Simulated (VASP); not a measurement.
VASP runs on Al$_{2}$CdS$_{4}$ (space group I-4) share one base input (PBEsol GGA, plane waves, VASP's PBE PAW potentials (set 64)) and change the settings named in each case.

**POSCAR**
```
Al2CdS4
1
   -2.7948550000     2.7948550000     5.0860700000
    2.7948550000    -2.7948550000     5.0860700000
    2.7948550000     2.7948550000    -5.0860700000
Al Cd S
2 1 4
Direct
  0.7500000000   0.2500000000   0.5000000000
  0.5000000000   0.5000000000   0.0000000000
  0.0000000000   0.0000000000   0.0000000000
  0.6011000000   0.1455900000   0.0151900000
  0.8544100000   0.8696000000   0.4555100000
  0.1304000000   0.5859100000   0.9848100000
  0.4140900000   0.3989000000   0.5444900000
```

**INCAR**
```
SYSTEM = Al2CdS4
PREC = Accurate
ENCUT = 300
EDIFF = 1E-6
NELM = 100
ALGO = Normal
LREAL = .FALSE.
LASPH = .TRUE.
ISMEAR = 0
SIGMA = 0.01
GGA = PS
LMAXMIX = 4
LWAVE = .FALSE.
LCHARG = .FALSE.
ISIF = 2
```

File KPOINTS:
```
Automatic mesh
0
Gamma
 6 6 6
```

POTCAR, in this order: Al Cd S (PBE.64 set). Program: vasp_std.

```tsv
change	E(σ→0) (eV/atom)	pressure (GPa)	largest force (eV/Å)
base run	-4.8004	-0.65	0.180
GGA removed, POTCAR Al Cd S (LDA.64 set)	-5.0495	[?]	[?]
GGA_COMPAT = .FALSE., LNONCOLLINEAR = .TRUE., LSORBIT = .TRUE., MAGMOM = 0.0 0.0 0.0 0.0 0.0 0.0 0.0 0.0 0.0 0.0 0.0 0.0 0.0 0.0 0.0 0.0 0.0 0.0 0.0 0.0 0.0, program vasp_ncl	-4.8049	-0.65	[?]
KPOINTS 3×3×3 Γ-centred mesh	-4.7999	-0.65	0.177
```

What belongs in the gaps?

- GGA removed, POTCAR Al Cd S (LDA.64 set), pressure (GPa): -2.54
- GGA removed, POTCAR Al Cd S (LDA.64 set), largest force (eV/Å): 0.171
- GGA_COMPAT = .FALSE., LNONCOLLINEAR = .TRUE., LSORBIT = .TRUE., MAGMOM = 0.0 0.0 0.0 0.0 0.0 0.0 0.0 0.0 0.0 0.0 0.0 0.0 0.0 0.0 0.0 0.0 0.0 0.0 0.0 0.0 0.0, program vasp_ncl, largest force (eV/Å): 0.182

Energies of different potentials or functionals have different zeros.  At 300 eV the pressure can carry a Pulay error.

Left out are runs that ran out of time, are held back, or changed the cell or the kind of run, fixed moments of cells without a moment, rows past the twelfth, gaps on odd meshes, pressures of charged cells and columns that move by less than the noise.

The structure comes from a computed database's Al2CdS4 entry (I-4); how it stands against other phases isn't given here. The cell was not relaxed at this level, forces remain on its atoms.
